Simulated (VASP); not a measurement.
# LiBeB (Pnma) in VASP: single point with PBEsol

Aim: the single point of LiBeB with PBEsol.

Everything below comes from runs of VASP 6.6.1. Logs are shortened: lines on timing, memory, paths and dates and some standing lists are left out, and cuts for length are marked.

**1. Starting point**

It takes space group Pnma (No. 62, orthorhombic). Conventional cell: a = 3.702 Å, b = 2.991 Å, c = 11.745 Å, α = 90.00°, β = 90.00°, γ = 90.00°. Li (site symmetry m) has 3 B at 2.24 to 2.28 Å as nearest neighbours. Be (site symmetry m) is surrounded by 4 B at 1.87 to 1.95 Å and 2 Be at 2.15 Å. B (site symmetry m) is surrounded by 2 B at 1.74 Å and 4 Be at 1.87 to 1.95 Å.

The cell was built by a generator and needn't be a form met in nature.

**2. Single point, PBEsol**

INCAR reads:

```
SYSTEM = LiBeB
PREC = Accurate ; ENCUT = 520
EDIFF = 1E-6 ; ISMEAR = 0
SIGMA = 0.1 ; LREAL = .False.
LASPH = .True. ; NELM = 60
ALGO = Fast ; ISIF = 2
LWAVE = .False. ; LCHARG = .False.
GGA = PS ; NBANDS = 28
```

KPOINTS reads:

```
regular mesh
0
Gamma
  4 6 4
  0 0 0
```

POSCAR reads:

```
LiBeB
1.0
    3.7023251232      0.0000000000      0.0000000000
    0.0000000000      2.9908114924      0.0000000000
    0.0000000000      0.0000000000     11.7449427961
Li Be B
4 4 4
Direct
    0.3494888785      0.2500000000      0.3408436726
    0.1505111215      0.7500000000      0.8408436726
    0.8494888785      0.2500000000      0.1591563274
    0.6505111215      0.7500000000      0.6591563274
    0.1231689129      0.2500000000      0.5530286077
    0.3768310871      0.7500000000      0.0530286077
    0.6231689129      0.2500000000      0.9469713923
    0.8768310871      0.7500000000      0.4469713923
    0.1129801091      0.2500000000     -0.0125347923
    0.3870198909      0.7500000000      0.4874652077
    0.6129801091      0.2500000000      0.5125347923
    0.8870198909      0.7500000000      1.0125347923
```

Potentials or basis: VASP PAW PBE potentials, release 64 (Li_sv, Be, B).

Command:

```sh
$ cat potpaw_PBE.64/Li_sv/POTCAR potpaw_PBE.64/Be/POTCAR potpaw_PBE.64/B/POTCAR > POTCAR
$ mpirun -np 1 vasp_std > vasp.out
```

OUTCAR:

```text
SYSTEM = LiBeB
   PREC = Accurate
   ENCUT = 520
   EDIFF = 1E-6
   ISMEAR = 0
   LREAL = .False.
   LASPH = .True.
   NELM = 60
   ISIF = 2
   GGA = PS

 ion  position               nearest neighbor table
   1  0.349  0.250  0.341-  11 2.24  10 2.28  10 2.28
   2  0.151  0.750  0.841-  12 2.24   9 2.28   9 2.28
   3  0.849  0.250  0.159-   9 2.24  12 2.28  12 2.28
   4  0.651  0.750  0.659-  10 2.24  11 2.28  11 2.28
   5  0.123  0.250  0.553-  11 1.87  10 1.95  10 1.95  11 1.95   8 2.15   8 2.15
   6  0.377  0.750  0.053-  12 1.87   9 1.95   9 1.95  12 1.95   7 2.15   7 2.15
   7  0.623  0.250  0.947-   9 1.87  12 1.95  12 1.95   9 1.95   6 2.15   6 2.15
   8  0.877  0.750  0.447-  10 1.87  11 1.95  11 1.95  10 1.95   5 2.15   5 2.15
   9  0.113  0.250  0.987-  12 1.74  12 1.74   7 1.87   6 1.95   6 1.95   7 1.95   3 2.24   2 2.28
                             2 2.28
  10  0.387  0.750  0.487-  11 1.74  11 1.74   8 1.87   5 1.95   5 1.95   8 1.95   4 2.24   1 2.28
                             1 2.28
  11  0.613  0.250  0.513-  10 1.74  10 1.74   5 1.87   8 1.95   8 1.95   5 1.95   1 2.24   4 2.28
                             4 2.28
  12  0.887  0.750  0.013-   9 1.74   9 1.74   6 1.87   7 1.95   7 1.95   6 1.95   2 2.24   3 2.28
                             3 2.28

  LATTYP: Found a simple orthorhombic cell.
 ALAT       =     2.9908114924
 B/A-ratio  =     1.2378998585
 C/A-ratio  =     3.9270087152

  Lattice vectors:

 A1 = (   0.0000000000,  -2.9908114924,   0.0000000000)
 A2 = (   3.7023251232,   0.0000000000,   0.0000000000)
 A3 = (   0.0000000000,   0.0000000000,  11.7449427961)

Analysis of symmetry for initial positions (statically):
=====================================================================
 Subroutine PRICEL returns:
 Original cell was already a primitive cell.

 Routine SETGRP: Setting up the symmetry group for a
 simple orthorhombic supercell.

 Subroutine GETGRP returns: Found  8 space group operations
 (whereof  2 operations were pure point group operations)
 out of a pool of  8 trial point group operations.

The static configuration has the point symmetry S_2 .
 The point group associated with its full space group is D_2h.

Analysis of symmetry for dynamics (positions and initial velocities):
=====================================================================
 Subroutine PRICEL returns:
 Original cell was already a primitive cell.

 Routine SETGRP: Setting up the symmetry group for a
 simple orthorhombic supercell.

 Subroutine GETGRP returns: Found  8 space group operations
 (whereof  2 operations were pure point group operations)
 out of a pool of  8 trial point group operations.

The dynamic configuration has the point symmetry S_2 .
 The point group associated with its full space group is D_2h.

 Subroutine INISYM returns: Found  8 space group operations
 (whereof  2 operations are pure point group operations),
 and found     1 'primitive' translations

----------------------------------------------------------------------------------------

                                     Primitive cell

  volume of cell :     130.0512

  direct lattice vectors                    reciprocal lattice vectors
     3.702325123  0.000000000  0.000000000     0.270100536  0.000000000  0.000000000
     0.000000000  2.990811492  0.000000000     0.000000000  0.334357415  0.000000000
     0.000000000  0.000000000 11.744942796     0.000000000  0.000000000  0.085143029

  length of vectors
     3.702325123  2.990811492 11.744942796     0.270100536  0.334357415  0.085143029

  position of ions in fractional coordinates (direct lattice)
     0.349488878  0.250000000  0.340843673
     0.150511122  0.750000000  0.840843673
     0.849488878  0.250000000  0.159156327
     0.650511122  0.750000000  0.659156327
     0.123168913  0.250000000  0.553028608
     0.376831087  0.750000000  0.053028608
     0.623168913  0.250000000  0.946971392
     0.876831087  0.750000000  0.446971392
     0.112980109  0.250000000  0.987465208
     0.387019891  0.750000000  0.487465208
     0.612980109  0.250000000  0.512534792
     0.887019891  0.750000000  0.012534792

  ion indices of the primitive-cell ions
   primitive index   ion index
                 1           1
                 2           2
                 3           3
                 4           4
                 5           5
                 6           6
                 7           7
                 8           8
                 9           9
                10          10
                11          11
                12          12

----------------------------------------------------------------------------------------

 KPOINTS: regular mesh

Automatic generation of k-mesh.
 Grid dimensions read from file:
 generate k-points for:    4    6    4

 Generating k-lattice:

  Cartesian coordinates                     Fractional coordinates (reciprocal lattice)
     0.067525134  0.000000000  0.000000000     0.250000000  0.000000000  0.000000000
     0.000000000  0.055726236  0.000000000     0.000000000  0.166666667  0.000000000
     0.000000000  0.000000000  0.021285757     0.000000000  0.000000000  0.250000000

  Length of vectors
     0.067525134  0.055726236  0.021285757

  Shift w.r.t. Gamma in fractional coordinates (k-lattice)
     0.000000000  0.000000000  0.000000000

 Subroutine IBZKPT returns following result:
 ===========================================

 Found     36 irreducible k-points:

 Following reciprocal coordinates:
            Coordinates               Weight
  0.000000  0.000000  0.000000      1.000000
  0.250000  0.000000  0.000000      2.000000
  0.500000  0.000000  0.000000      1.000000
  0.000000  0.166667  0.000000      2.000000
  0.250000  0.166667  0.000000      4.000000
  0.500000  0.166667  0.000000      2.000000
[... 16 lines left out ...]
  0.250000  0.500000  0.250000      4.000000
  0.500000  0.500000  0.250000      2.000000
 [... further k-points ...]
   k-points           NKPTS =     36   k-points in BZ     NKDIM =     36   number of bands    NBANDS=     28
   number of dos      NEDOS =    301   number of ions     NIONS =     12
   total plane-waves  NPLWV =  60480
   dimension x,y,z NGX =    28 NGY =   24 NGZ =   90
   dimension x,y,z NGXF=    56 NGYF=   48 NGZF=  180
   ions per type =               4   4   4
   NGX,Y,Z   is equivalent  to a cutoff of  12.57, 13.34, 12.74 a.u.
   NGXF,Y,Z  is equivalent  to a cutoff of  25.15, 26.68, 25.48 a.u.
 SYSTEM =  LiBeB
   PREC   = accura    normal or accurate (medium, high low for compatibility)
   ISTART =      0    job   : 0-new  1-cont  2-samecut
   ICHARG =      2    charge: 1-file 2-atom 10-const
   ISPIN  =      1    spin polarized calculation?
   LNONCOLLINEAR =      F non collinear calculations
   LSORBIT =      F    spin-orbit coupling
   LASPH  =      T    aspherical Exc in radial PAW
   ENCUT  =  520.0 eV  38.22 Ry    6.18 a.u.   6.88  5.56 21.84*2*pi/ulx,y,z
   NELM   =     60;   NELMIN=  2; NELMDL= -5     # of ELM steps
   EDIFF  = 0.1E-05   stopping-criterion for ELM
   LREAL  =      F    real-space projection
   EDIFFG = 0.1E-04   stopping-criterion for IOM
   NSW    =      0    number of steps for IOM
   IBRION =     -1    ionic relax: 0-MD 1-quasi-New 2-CG
   NFREE  =      0    steps in history (QN), initial steepest desc. (CG)
   ISIF   =      2    stress and relaxation
   ISYM   =      2    0-nonsym 1-usesym 2-fastsym
   POTIM  = 0.5000    time-step for ionic-motion
   TEBEG  =    0.0;   TEEND  =   0.0 temperature during run
   PSTRESS=    0.0 pullay stress
   NELECT =      32.0000    total number of electrons
   NUPDOWN=      -1.0000    fix difference up-down
   EMIN   =  10.00;   EMAX   =-10.00  energy-range for DOS
   EFERMI =   0.00;   METHOD = LEGACY
   ISMEAR =     0;   SIGMA  =   0.10  broadening in eV -4-tet -1-fermi 0-gaus
   EFERMI_NEDOS =   21; number of points for ismear=-14 and -15
   IALGO  =     68    algorithm
   IMIX   =      4    mixing-type and parameters
     AMIX     =   0.40;   BMIX     =  1.00
     AMIX_MAG =   1.60;   BMIX_MAG =  1.00
  volume/ion in A,a.u.               =      10.84        73.14
  Fermi-wavevector in a.u.,A,eV,Ry     =   1.025857  1.938588 14.318523  1.052382
  Thomas-Fermi vector in A             =   2.159719
   LORBIT       =      0    0 simple, 1 ext, 2 COOP (PROOUT), +10 PAW based schemes
   GGA     = PS    functional components
   LHFCALC =     F    Hartree Fock is set to
   AEXX    =    0.0000 exact exchange contribution
   IVDW    =     0    specifies the selected vdW correction
   LEPSILON=     F    determine dielectric tensor
   LRPA    =     F    only Hartree local field effects (RPA)
 non-spin polarized calculation
 RMM-DIIS sequential band-by-band and
 Gauss-broadening in eV      SIGMA  =   0.10
  energy-cutoff  :      520.00
  volume of cell :      130.05
 maximum number of plane-waves:      3546
 NGX is ok and might be reduce to    28
   NGX = 13   NGY = 11   NGZ = 43

 number of electron      32.0000054 magnetization

 Free energy of the ion-electron system (eV)
  ---------------------------------------------------
  ext. energy  EPLUGINS =         0.00000000
  ---------------------------------------------------
  free energy    TOTEN  =       -52.91974069 eV

  energy without entropy =      -52.91129974  energy(sigma->0) =      -52.91552021

 E-fermi :   3.3975     XC(G=0):  -9.0984

 val. band max:        3.3554114175   @ k =   0.2500   0.3333   0.0000
 cond. band min:       3.4219588292   @ k =   0.2500   0.1667   0.0000
 fundamental gap:      0.0665474117
 Fermi energy:         3.3974929211

 k-point     1 :       0.0000    0.0000    0.0000
  band No.  band energies     occupation
      1     -42.0610      2.00000
      2     -42.0609      2.00000
      3     -42.0453      2.00000
      4     -42.0452      2.00000
      5      -8.8185      2.00000
      6      -8.8106      2.00000
[... 20 lines left out ...]
     27      11.6726      0.00000
     28      11.6982      0.00000
[... 683 lines left out ...]
 k-point    24 :       0.5000    0.5000    0.2500
  band No.  band energies     occupation
      1     -42.0433      2.00000
      2     -42.0433      2.00000
      3     -42.0433      2.00000
      4     -42.0433      2.00000
      5      -5.0335      2.00000
      6      -5.0335      2.00000
[... 20 lines left out ...]
     27       9.2988      0.00000
     28       9.2988      0.00000

 [... further k-points ...]
[... 5 lines left out ...]
  --------------------------------------------------------------------------------------
  -------------------------------------------------------------------------------------
  Total        0.0535908      0.1489366      0.3737351     -0.0000000      0.0000000      0.0000000
  in kB        0.6602166      1.8348365      4.6042615     -0.0000000      0.0000000      0.0000000
  external PRESSURE =       2.3664382 kB  Pullay stress =       0.0000000 kB

 VOLUME and BASIS-vectors are now :
 -----------------------------------------------------------------------------
  energy-cutoff  :      520.00
  volume of cell :      130.05
      direct lattice vectors                 reciprocal lattice vectors
     3.702325123  0.000000000  0.000000000     0.270100536  0.000000000  0.000000000
     0.000000000  2.990811492  0.000000000     0.000000000  0.334357415  0.000000000
     0.000000000  0.000000000 11.744942796     0.000000000  0.000000000  0.085143029

 POSITION                                       TOTAL-FORCE (eV/Angst)
 -----------------------------------------------------------------------------------
      1.29392      0.74770      4.00319        -0.004115     -0.000000     -0.015955
      0.55724      2.24311      9.87566         0.004115      0.000000     -0.015955
      3.14508      0.74770      1.86928        -0.004115     -0.000000      0.015955
      2.40840      2.24311      7.74175         0.004115      0.000000      0.015955
      0.45601      0.74770      6.49529        -0.047356     -0.000000      0.025362
      1.39515      2.24311      0.62282         0.047356      0.000000      0.025362
      2.30717      0.74770     11.12212        -0.047356     -0.000000     -0.025362
      3.24631      2.24311      5.24965         0.047356      0.000000     -0.025362
      0.41829      0.74770     11.59772         0.017894     -0.000000     -0.026429
      1.43287      2.24311      5.72525        -0.017894      0.000000     -0.026429
      2.26945      0.74770      6.01969         0.017894      0.000000      0.026429
      3.28404      2.24311      0.14722        -0.017894     -0.000000      0.026429
 -----------------------------------------------------------------------------------
    total drift:                                0.000000     -0.000000      0.000000

  FREE ENERGIE OF THE ION-ELECTRON SYSTEM (eV)
  ---------------------------------------------------
  free  energy   TOTEN  =       -52.9197406900 eV

  energy  without entropy=      -52.9112997390  energy(sigma->0) =      -52.91552021
```

Wall time 4 min (1 thread of Intel Xeon Platinum 8488C (Sapphire Rapids), shared host); peak memory 0.29 GiB.

What came out:

| Property | Result |
| --- | --- |
| Free energy | -52.9197 eV |
| Largest force | 0.054 eV/Å |
| Band gap on the k mesh | none (metal or under the smearing width) |

Forces in eV/Å, atoms in the order of the input:
```
Li  -0.004  0.000 -0.016
Li   0.004  0.000 -0.016
Li  -0.004  0.000  0.016
Li   0.004  0.000  0.016
Be  -0.047  0.000  0.025
Be   0.047  0.000  0.025
Be  -0.047  0.000 -0.025
Be   0.047  0.000 -0.025
B    0.018  0.000 -0.026
B   -0.018  0.000 -0.026
B    0.018  0.000  0.026
B   -0.018  0.000  0.026
```

Caveat: the k mesh is coarse (spacing up to 0.42 Å⁻¹), so the values aren't converged; the cutoff is under 1.25 times the usual one of these potentials, so pressure, stress and relaxed cells hold a basis-set (Pulay) error; the PAW data sets were made with another functional, which shifts forces and pressure a little.
